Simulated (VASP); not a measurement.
OSZICAR of a VASP run on Yb (fcc):

### OSZICAR
```
       N       E                     dE             d eps       ncg     rms          rms(c)
DAV:   1    -0.294413558059E+02   -0.29441E+02   -0.46581E+03   960   0.911E+02
DAV:   2    -0.335431903259E+02   -0.41018E+01   -0.40751E+01  1120   0.506E+01
DAV:   3    -0.335678338121E+02   -0.24643E-01   -0.24641E-01  1336   0.469E+00
DAV:   4    -0.335678835667E+02   -0.49755E-04   -0.49755E-04  1184   0.161E-01
DAV:   5    -0.335678838118E+02   -0.24514E-06   -0.24517E-06  1264   0.757E-03    0.950E+00
DAV:   6    -0.333473807354E+02    0.22050E+00   -0.38172E-01   896   0.602E+00    0.541E+00
DAV:   7    -0.335236882585E+02   -0.17631E+00   -0.86267E-02   896   0.379E+00    0.161E-01
DAV:   8    -0.333634309416E+02    0.16026E+00   -0.55246E-02   912   0.286E+00    0.801E-02
DAV:   9    -0.334814335484E+02   -0.11800E+00   -0.42314E-02   896   0.169E+00    0.102E-01
DAV:  10    -0.334798376346E+02    0.15959E-02   -0.33416E-04  1208   0.205E-01    0.589E-02
DAV:  11    -0.334591567234E+02    0.20681E-01   -0.47760E-03   896   0.700E-01    0.201E-01
DAV:  12    -0.334589130539E+02    0.24367E-03   -0.79885E-05  1264   0.950E-02    0.222E-01
DAV:  13    -0.334588037862E+02    0.10927E-03   -0.13350E-04   928   0.890E-02    0.182E-01
DAV:  14    -0.334588858586E+02   -0.82072E-04   -0.15241E-04   960   0.129E-01    0.818E-02
DAV:  15    -0.334589033668E+02   -0.17508E-04   -0.11087E-05   976   0.370E-02    0.117E-01
DAV:  16    -0.334589057436E+02   -0.23768E-05   -0.17830E-07   736   0.415E-03    0.116E-01
DAV:  17    -0.334588720743E+02    0.33669E-04   -0.40017E-05   896   0.456E-02    0.965E-02
DAV:  18    -0.334588888702E+02   -0.16796E-04   -0.18574E-05  1016   0.491E-02    0.340E-02
DAV:  19    -0.334588920368E+02   -0.31665E-05   -0.31602E-06   960   0.165E-02    0.190E-02
DAV:  20    -0.334588897882E+02    0.22486E-05   -0.14868E-06   928   0.114E-02    0.993E-03
DAV:  21    -0.334588906804E+02   -0.89217E-06   -0.14832E-07   448   0.526E-03
   1 F= -.33458891E+02 E0= -.33458687E+02  d E =-.334589E+02
       N       E                     dE             d eps       ncg     rms          rms(c)
DAV:   1    -0.334589597111E+02   -0.69923E-04   -0.11279E-03   920   0.292E-01    0.342E-02
DAV:   2    -0.334589190770E+02    0.40634E-04   -0.38072E-05   952   0.606E-02    0.200E-02
DAV:   3    -0.334588984775E+02    0.20600E-04   -0.54914E-05  1008   0.620E-02    0.761E-03
DAV:   4    -0.334589009958E+02   -0.25184E-05   -0.12870E-06   824   0.105E-02    0.634E-03
DAV:   5    -0.334589001358E+02    0.86002E-06   -0.12353E-06   816   0.127E-02
   2 F= -.33458900E+02 E0= -.33458703E+02  d E =-.945538E-05
```

Which electronic solver shows in the log?

It is blocked Davidson (ALGO = Normal, or the opening steps of other solvers). The INCAR had ALGO = Normal.

Can the final energy be trusted as converged?

The run converged. It stopped with EDIFF = 1E-6, NELM = 100, NSW = 60 and EDIFFG = -0.01 after 2 ionic steps (r2SCAN meta-GGA, plane waves, VASP's PBE PAW potentials (set 64)). The 4f electrons are frozen in the core of the lanthanide potential, so the filled 4f levels are missing from the bands. Divalent Yb has a full 4f shell, so no 4f magnetism is lost.

The compound is Yb in the fcc structure. This run relaxes it. Symmetry was kept, so distortions that lower it aren't found. The start is the result of an earlier pass.
